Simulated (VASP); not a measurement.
Method: PBEsol GGA, VASP's PBE PAW potentials (set 64) (plane waves; VASP 6.6.1).

The input files of a VASP run:

POSCAR:
```
InAs
1
    0.0000000000     3.0450899932     3.0450899932
    3.0450899932     0.0000000000     3.0450899932
    3.0450899932     3.0450899932     0.0000000000
In As
1 1
Direct
  0.0000000000   0.0000000000   0.0000000000
  0.2500000000   0.2500000000   0.2500000000
```

### INCAR
```
SYSTEM = InAs
PREC = Accurate
ENCUT = 400
EDIFF = 1E-7
NELM = 100
ALGO = Normal
LREAL = .FALSE.
LASPH = .TRUE.
ISMEAR = -5
GGA = PS
LMAXMIX = 4
LWAVE = .FALSE.
LCHARG = .TRUE.
LORBIT = 11
NEDOS = 601
ISIF = 2
```

KPOINTS:
```
Automatic
0
G
 12 12 12
0 0 0
```

POTCAR, in this order: In_d As (PBE.64 set). Program: vasp_std.

The run wrote:

### OSZICAR
```
       N       E                     dE             d eps       ncg     rms          rms(c)
DAV:   1     0.103454570419E+03    0.10345E+03   -0.72725E+03  1877   0.122E+03
DAV:   2    -0.144042654301E+01   -0.10489E+03   -0.10228E+03  1947   0.296E+02
DAV:   3    -0.860155136035E+01   -0.71611E+01   -0.71243E+01  2480   0.844E+01
DAV:   4    -0.877302015893E+01   -0.17147E+00   -0.17140E+00  2128   0.151E+01
DAV:   5    -0.878016754437E+01   -0.71474E-02   -0.71472E-02  2676   0.262E+00    0.430E+00
DAV:   6    -0.852141672522E+01    0.25875E+00   -0.45690E-01  2794   0.136E+01    0.238E+00
DAV:   7    -0.849161878354E+01    0.29798E-01   -0.12872E-01  2635   0.388E+00    0.667E-01
DAV:   8    -0.848997569700E+01    0.16431E-02   -0.12820E-02  2325   0.164E+00    0.207E-01
DAV:   9    -0.849022202429E+01   -0.24633E-03   -0.10880E-03  2332   0.426E-01    0.112E-01
DAV:  10    -0.849026976265E+01   -0.47738E-04   -0.12386E-04  2881   0.143E-01    0.765E-02
DAV:  11    -0.849028579405E+01   -0.16031E-04   -0.53126E-05  2047   0.103E-01    0.461E-02
DAV:  12    -0.849028569148E+01    0.10257E-06   -0.56329E-06  2022   0.205E-02    0.113E-02
DAV:  13    -0.849028571370E+01   -0.22213E-07   -0.11396E-06  2347   0.648E-03    0.746E-03
DAV:  14    -0.849028571806E+01   -0.43610E-08   -0.70777E-08  1449   0.301E-03
   1 F= -.84902857E+01 E0= -.84902857E+01  d E =0.000000E+00
```

**OUTCAR**
```
------------------------ aborting loop because EDIFF is reached ----------------------------------------
  FORCE on cell =-STRESS in cart. coord.  units (eV):
  Direction    XX          YY          ZZ          XY          YZ          ZX
  --------------------------------------------------------------------------------------
  Total       -0.0077321     -0.0077321     -0.0077321      0.0000000      0.0000000      0.0000000
  in kB       -0.2193695     -0.2193695     -0.2193695      0.0000000      0.0000000      0.0000000
  external PRESSURE =      -0.2193695 kB  Pullay stress =       0.0000000 kB
  volume of cell :       56.47
      direct lattice vectors                 reciprocal lattice vectors
     0.000000000  3.045089993  3.045089993    -0.164198760  0.164198760  0.164198760
     3.045089993  0.000000000  3.045089993     0.164198760 -0.164198760  0.164198760
     3.045089993  3.045089993  0.000000000     0.164198760  0.164198760 -0.164198760
  FREE ENERGIE OF THE ION-ELECTRON SYSTEM (eV)
  ---------------------------------------------------
  free  energy   TOTEN  =        -8.4902857181 eV

  energy  without entropy=       -8.4902857181  energy(sigma->0) =       -8.49028572

 total charge

# of ion       s       p       d       tot
------------------------------------------
    1        0.849   0.717   9.886  11.452
    2        1.225   1.547   0.021   2.793
--------------------------------------------------
tot          2.075   2.264   9.907  14.245
```
(Selected blocks of OUTCAR.)

InAs is a semiconductor, but PBEsol closes its gap, so this run treats it as a metal. For a metal the tetrahedron method with Blöchl corrections gives inexact stress and forces.

The compound is InAs in the zinc blende structure. It was relaxed first.
